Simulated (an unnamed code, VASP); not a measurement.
# Cross-check of AlHNF (H-AlN-F chair monolayer) between VASP and the unnamed code

One calculation is typed for both programs; each brings its own data sets and cutoff. How far apart do they land? The cell is taken from a series of runs on this material, whose earlier steps may have relaxed or scaled it; both programs get it as it stands.

Main program and level: unnamed code; plane waves, with VASP 6.6.1 beside it; single point at PBE with D3(BJ).

## Step 1: Starting point

The cell holds 4 atoms: 1 F, 1 N, 1 Al and 1 H. Its edges and angles: a = 3.168 Å, b = 3.168 Å, c = 37.840 Å, α = 90.0°, β = 90.0°, γ = 120.0°. Vacuum lies along c.

## Step 2: unnamed code: relaxation, PBE with D3(BJ)

The unnamed code runs on its default PAW (the set named soft_2) files.

This run makes the geometry at which the two programs are then compared.

input.yaml reads:

```yaml
crystal:
  lattice:
    - [3.168, 0.0, 0.0]
    - [-1.584, 2.7435684792, 0.0]
    - [0.0, 0.0, 37.8400000001]
  atoms:
    - { symbol: F, position: [0.6666666667, 0.3333333333, 0.4545454545] }
    - { symbol: "N", position: [0.6666666667, 0.3333333333, 0.488372093] }
    - { symbol: Al, position: [0.3333333333, 0.6666666667, 0.5052854123] }
    - { symbol: H, position: [0.3333333333, 0.6666666667, 0.5454545455] }
  periodic: [true, true, false]
kpoints:
  mp_grid: { grid: [12, 12, 1] }
hamiltonian:
  xc: pbe
  dispersion: d3bj
scf:
  occupations: { method: fermi_dirac, width: 0.05 }
  convergence: { dr2_threshold: 1.0e-09 }
relax:
  f_tol: 0.004
  max_steps: 90
  cell: {}
output:
  write_potential: true
  write_density: true
  volumetric_format: npy
```

On the command line:

```sh
$ dft run input.yaml --threads 2 --pin off --max-ram 3072MiB --backend cpu --events-out ev --progress --plain --runs-dir out
```

Numbers of over 12 decimals in the logs are rounded to 6 here.

The log of the run:

```text
Warning: relax.cell: scf.convergence.dr2_threshold = 1e-9 eV is looser than the 2.21442743652e-10 eV advised for a relaxation that steers and ends on the stress (1e-10 eV for each atom of the cell: 4, times the square of relax.cell.stress_2d_tol = 0.05 N/m over 13.4 Å (the atoms' height at the walk's start and 5 Å past either face), 3.720e-2 GPa, over a crystal's default 0.05). What an SCF threshold leaves in a stress goes as its square root, and in the free energy as the threshold itself, and one threshold admits the most on a small cell: [figures from the program's tests cut] Set scf.convergence.dr2_threshold to 2.21442743652e-10 eV or tighter. [rest of the remark cut]
Engine: dft, x86_64-unknown-linux-gnu
Pseudopotentials: kind: paw
Pseudopotential: F, paw, valence charge 7, recommended cutoff 420 eV (normal), F.paw
Pseudopotential: N, paw, valence charge 5, recommended cutoff 420 eV (normal), N.paw
Pseudopotential: Al, paw, valence charge 3, recommended cutoff 420 eV (normal), Al.paw
Pseudopotential: H, paw, valence charge 1, recommended cutoff 420 eV (normal), H.paw
Functional definition: PBE
  parameter kappa = 0.804
  parameter beta = 0.066725
  exchange = pbe_x(kappa = kappa, mu = beta*pi^2/3)
  correlation = pbe_c(beta = beta)
Crystal: 4 atoms, lattice volume = 328.891 Å³
Basis set: ecut = 420 eV, 6367 PW (Γ), exchange–correlation on 48×48×512 points (8 copies of the dense FFT grid, shifted against one another)
Bands: 12, of which v1, the nominal top of the filled ones, is band 8 counted from 1 (7 counted from 0)
Symmetry: 6 space group operations
Space group: P3m1 (ITA 156), of the structure as read, at distance tolerance 6.9e-5 Å
k-points: 19 of 144 (time reversal used)
Non-local potential: F, projectors of the file, l = 0: 2, l = 1: 2, l = 2: 1
Non-local potential: N, projectors of the file, l = 0: 2, l = 1: 2, l = 2: 1
Non-local potential: Al, projectors of the file, l = 0: 2, l = 1: 2, l = 2: 1
Non-local potential: H, projectors of the file, l = 0: 2, l = 1: 1
PAW form: soft (Blöchl's): semilocal exchange-correlation on the pseudo side does not see the compensation charge
PAW one-centre angular grid: F, 110 points (default); XC on 64 Gauss nodes
PAW one-centre angular grid: N, 110 points (default); XC on 64 Gauss nodes
PAW one-centre angular grid: Al, 110 points (default); XC on 64 Gauss nodes
PAW one-centre angular grid: H, 110 points (default); XC on 64 Gauss nodes
Initial density: superposition of atomic densities (neutral atoms: chi_scale 0, normalization atom), corrected by the library's trained network
Initial wavefunctions: pseudopotential atomic-orbital guess
Functional: x = pbe(κ = 0.804, μ = 0.219515), c = pbe(β = 0.066725)
SCF iter   1: F=—  HF=-1744.265855 eV  |F-HF|=—  |Δ(HF+E_count)|=         —  Δρ=5.50e-3  dr2=2.27e-1  ethr=1.77e-3  ⟨swp⟩=11.2  Hψ=2275  notcnv=0
preconditioner: auto → Resta (q_TF=auto, 1.648 Å⁻¹)  ε∞=1.4  [insulator: Δε(μ)=3.116 eV  Ē_g=12.602 eV  σ=0.050 eV  W_gap=1.00  n_scr=18 (ndim 8)  ℏωp=7.7 eV  f_vac=0.828  D(μ)=0.00/eV (n_scr^D=0)  ε∞_Penn≈1.4  vacuum switching on, ρ_ref=1.2e-2 e/Å³]
SCF iter   2: F=—  HF=-1744.221600 eV  |F-HF|=—  |Δ(HF+E_count)|=   4.43e-2  Δρ=5.40e-3  dr2=7.43e-2  ethr=1.42e-3  ⟨swp⟩=4.4  Hψ=681  notcnv=0
SCF iter   3: F=—  HF=-1744.204814 eV  |F-HF|=—  |Δ(HF+E_count)|=   1.68e-2  Δρ=1.28e-3  dr2=3.20e-3  ethr=4.64e-4  ⟨swp⟩=5.2  Hψ=786  notcnv=0
SCF iter   4: F=—  HF=-1744.205449 eV  |F-HF|=—  |Δ(HF+E_count)|=   6.35e-4  Δρ=3.07e-4  dr2=1.34e-4  ethr=2.00e-5  ⟨swp⟩=3.9  Hψ=633  notcnv=0
SCF iter   5: F=—  HF=-1744.205679 eV  |F-HF|=—  |Δ(HF+E_count)|=   2.30e-4  Δρ=5.41e-5  dr2=7.89e-6  ethr=8.38e-7  ⟨swp⟩=3.2  Hψ=563  notcnv=0
SCF iter   6: F=—  HF=-1744.205559 eV  |F-HF|=—  |Δ(HF+E_count)|=   1.20e-4  Δρ=2.83e-5  dr2=2.84e-6  ethr=4.93e-8  ⟨swp⟩=3.5  Hψ=515  notcnv=0
SCF iter   7: F=—  HF=-1744.205561 eV  |F-HF|=—  |Δ(HF+E_count)|=   1.87e-6  Δρ=7.33e-6  dr2=1.05e-7  ethr=1.78e-8  ⟨swp⟩=2.3  Hψ=387  notcnv=0
SCF iter   8: F=—  HF=-1744.205570 eV  |F-HF|=—  |Δ(HF+E_count)|=   9.03e-6  Δρ=1.18e-6  dr2=2.41e-9  ethr=6.59e-10  ⟨swp⟩=2.9  Hψ=460  notcnv=0
SCF iter   9: F=-1744.205570 eV  HF=-1744.205570 eV  |F-HF|=5.96e-10  |Δ(HF+E_count)|=   1.60e-8  Δρ=2.87e-7  dr2=1.07e-10  ethr=6.25e-12  ⟨swp⟩=11.1  Hψ=1668  notcnv=0
SCF 1 converged in 9 iterations: F = -1744.205570 eV  dr2 = 1.07e-10
[...]
preconditioner: auto → Resta (q_TF=auto, 1.646 Å⁻¹)  ε∞=1.4  [insulator: Δε(μ)=3.373 eV  Ē_g=11.727 eV  σ=0.050 eV  W_gap=1.00  n_scr=18 (ndim 8)  ℏωp=7.6 eV  f_vac=0.828  D(μ)=0.00/eV (n_scr^D=0)  ε∞_Penn≈1.4  vacuum switching on, ρ_ref=1.0e-2 e/Å³]
SCF iter   2: F=—  HF=-1744.916682 eV  |F-HF|=—  |Δ(HF+E_count)|=   4.18e-5  Δρ=2.48e-5  dr2=2.88e-7  ethr=1.48e-8  ⟨swp⟩=2.8  Hψ=444  notcnv=0
[...]
SCF 7 converged in 6 iterations: F = -1744.916692 eV  dr2 = 8.49e-11
relax step   7: F+E_penalty+E_count = -1744.91669194 eV  Δ(F+E_penalty+E_count) = +2.626e-5 eV  max|allowed force component| = 1.654e-3 eV/Å  Δτ_max = 0.0003 Å  P = -0.000 N/m  Ω = 331.223 Å³  energy of the carried Pulay correction = -1.316e-3 eV  fix = [c, alpha, beta]  reactions: c -0.000 N/m  (6 SCF iters, accepted)
Initial wavefunctions: pseudopotential atomic-orbital guess (no wavefunctions were taken with the density)
[...]
SCF iter   1: F=—  HF=-1744.917492 eV  |F-HF|=—  |Δ(HF+E_count)|=         —  Δρ=4.32e-5  dr2=4.28e-7  ethr=2.11e-7  ⟨swp⟩=5.1  Hψ=3336  notcnv=0
preconditioner: auto → Resta (q_TF=auto, 1.646 Å⁻¹)  ε∞=1.4  [insulator: Δε(μ)=3.372 eV  Ē_g=11.720 eV  σ=0.050 eV  W_gap=1.00  n_scr=18 (ndim 8)  ℏωp=7.6 eV  f_vac=0.828  D(μ)=0.00/eV (n_scr^D=0)  ε∞_Penn≈1.4  vacuum switching on, ρ_ref=1.0e-2 e/Å³]
SCF iter   2: F=—  HF=-1744.917817 eV  |F-HF|=—  |Δ(HF+E_count)|=   3.25e-4  Δρ=2.07e-5  dr2=1.47e-7  ethr=2.67e-9  ⟨swp⟩=3.1  Hψ=483  notcnv=0
SCF iter   3: F=—  HF=-1744.917971 eV  |F-HF|=—  |Δ(HF+E_count)|=   1.54e-4  Δρ=1.04e-5  dr2=1.23e-7  ethr=9.20e-10  ⟨swp⟩=3.1  Hψ=472  notcnv=0
SCF iter   4: F=—  HF=-1744.918024 eV  |F-HF|=—  |Δ(HF+E_count)|=   5.29e-5  Δρ=2.68e-6  dr2=8.07e-9  ethr=7.68e-10  ⟨swp⟩=2.2  Hψ=351  notcnv=0
iter 5 met the thresholds in force, and the SCF goes on: an eigenvalue changes by 2.49 meV, over its tolerance of 1.07 meV (output.eigenvalues, Limitations)
SCF iter   5: F=-1744.918034 eV  HF=-1744.918034 eV  |F-HF|=5.58e-7  |Δ(HF+E_count)|=   9.68e-6  Δρ=4.15e-7  dr2=1.99e-10  ethr=6.25e-12  ⟨swp⟩=15.3  Hψ=2186  notcnv=0
iter 6 met the thresholds in force, and the SCF goes on: an eigenvalue changes by 1.64 meV, over its tolerance of 1.02 meV (output.eigenvalues, Limitations)
SCF iter   6: F=-1744.918034 eV  HF=-1744.918034 eV  |F-HF|=2.84e-8  |Δ(HF+E_count)|=   5.30e-7  Δρ=8.12e-8  dr2=1.96e-11  ethr=1.25e-12  ⟨swp⟩=8.8  Hψ=1612  notcnv=0
Mixer restart at iter 6: flushing history
SCF iter   7: F=-1744.918034 eV  HF=-1744.918034 eV  |F-HF|=9.14e-11  |Δ(HF+E_count)|=   2.84e-8  Δρ=1.42e-7  dr2=9.46e-11  ethr=1.00e-12  ⟨swp⟩=7.3  Hψ=1477  notcnv=0
SCF 8 converged in 7 iterations: F = -1744.918034 eV  dr2 = 9.46e-11
relax step   8: F+E_penalty+E_count = -1744.91803411 eV  Δ(F+E_penalty+E_count) = -1.342e-3 eV  max|allowed force component| = 1.859e-3 eV/Å  Δτ_max = 0.0000 Å  P = +0.035 N/m  Ω = 331.223 Å³  fix = [c, alpha, beta]  reactions: c +0.000 N/m  stress off target by 3.49e-2 N/m on what of the cell is left free  SCF on the basis re-selected at this cell (its energy is not comparable with the rows above)  (7 SCF iters)
basis re-selected at this cell: Δ(F+E_penalty+E_count) = -1.342e-3 eV, ΔP = +0.035 N/m vs the last step (what re-selecting the basis moved, of the pressure what is left beyond the Pulay correction that the steps carried, after the strain that the cell walked since its last selection, with what the two solves' SCF thresholds leave and, on support functions, any second-order correction that the steps lacked; it is no m [...]
WARN: The output density's exchange-correlation potential varies sharply where the density is thin. Do not read a vacuum level from v_tot or v_xc, or from such a field of the output density. On a cell that repeats whose density bears no net charge and no dipole along the vacuum's axis use v_es (v_loc + v_h of the components); under efield.dipole_correction with no amplitude use v_es + v_field, which holds any externa [...]
SCF converged after 7 iterations
an eigenvalue changed by more than its tolerance at an iteration that met the thresholds in force, so the SCF went on 2 times, its first undamped step at iteration 6: the last check found none over its tolerance
Free energy (F): -1744.918034 eV
Harris-Foulkes:  -1744.918034 eV  (|F-HF|=9.14e-11)
Internal energy: -1744.918034 eV  (E = F + TS)
E sigma→0 (E₀):  -1744.918034 eV
Fermi energy:    -6.080640 eV
--- Per-component energies (eV) ---
  E_band       = -239.286808
  E_kinetic    = 371.482857
  E_local      = -22503.770396  (includes V_loc(G=0)·N_el)
  E_nonlocal   = 131.028018
  E_hartree    = 11033.815566
  E_xc         = -187.215827
  E_vxc        = -217.230131  (∫ρ·V_xc dr)
  E_paw        = -794.911302  (= ΣΔE_a)
  E_vpaw       = -88.428751  (= ΣTr[D̂ρ^β])
  E_aug_tail   = 0.000931  (compensation charges beyond the density's cutoff)
  E_ewald      = 10204.958727
  E_disp       = -0.306607  (pairwise vdW)
  E_smearing   = -0.000000  (= −TS)
  E_closure    = 0.000000  (closes the sum)
  Σ components = -1744.918034   (vs F -1744.918034, Δ=0.00e0)
--- Forces (eV/Å), atoms counted from 1 ---
  atom   1  F     -0.00000000     0.00000000    -0.00171572
  atom   2  N      0.00000000     0.00000000     0.00012868
  atom   3  Al    -0.00000000     0.00000000     0.00185152
  atom   4  H      0.00000000     0.00000000    -0.00029389
  max |Σ_I F_I| component: 2.94e-5 eV/Å
--- 2D stress c σ (N/m, compression-positive) ---
        0.034866       0.000000      -0.000000
        0.000000       0.034866      -0.000000
       -0.000000      -0.000000       0.000000
  P = ½ c Tr σ = 0.0349 N/m
--- Band table (eV; the first three rows and the last of 19) ---
  k-point 0: bands = [... 4 lower, -11.6797, -10.0713, -8.2221, -8.2221, -4.4244, -2.5403, -0.2842, -0.1553]
  k-point 1: bands = [... 4 lower, -11.7075, -10.0355, -8.3919, -8.2603, -4.2900, -2.3176, -0.1658, -0.0297]
  k-point 2: bands = [... 4 lower, -11.7839, -9.9774, -8.7099, -8.3599, -4.0285, -1.7577, 0.1127, 0.3625]
  k-point 18: bands = [... 4 lower, -13.2313, -10.1945, -9.8420, -7.7956, -3.7391, -1.7328, 1.5095, 1.8775]
--- Relaxed structure (7 steps of the walk, 7 accepted, 1 SCFs on fresh bases) ---
  F+E_penalty+E_count = -1744.91803411 eV   max|allowed force component| = 1.859e-3 eV/Å   (the final SCF, on the basis selected at the relaxed cell)
  cell:  # Å, volume = 331.2234 Å³
    - [3.179213, 0, 0]
    - [-1.589607, 2.753279, 0]
    - [0, 0, 37.8400000001]
  atoms:
    - { symbol: F, position: [0.666667, 0.333333, 0.450745] }
    - { symbol: N, position: [0.666667, 0.333333, 0.489874] }
    - { symbol: Al, position: [0.333333, 0.666667, 0.505602] }
    - { symbol: H, position: [0.333333, 0.666667, 0.547436] }
```

Wall time 1.7 min (2 threads of AMD EPYC (Zen 3), shared host); peak memory 0.53 GiB.

In the SCF lines HF is the Harris–Foulkes energy and dr2 the Hartree energy of the density residual, in eV; the loop may stop once dr2 is under the threshold and the program's other checks hold. Hψ counts applications of the Hamiltonian.

(Part 1 of 2 ends here.)

[Lines on the potential files, build, host, timing and source positions are cut from VASP's logs without a mark.]

[Logs are printed without paths, hosts, clocks, repeated set-up lines and the standing remarks that a program may print on its own settings, such as how far it seeks lower states.]

[Hosts, paths, dates, database ids (printed as entryN), source tags and the programs' standing remarks are cut or masked in the printed files.]
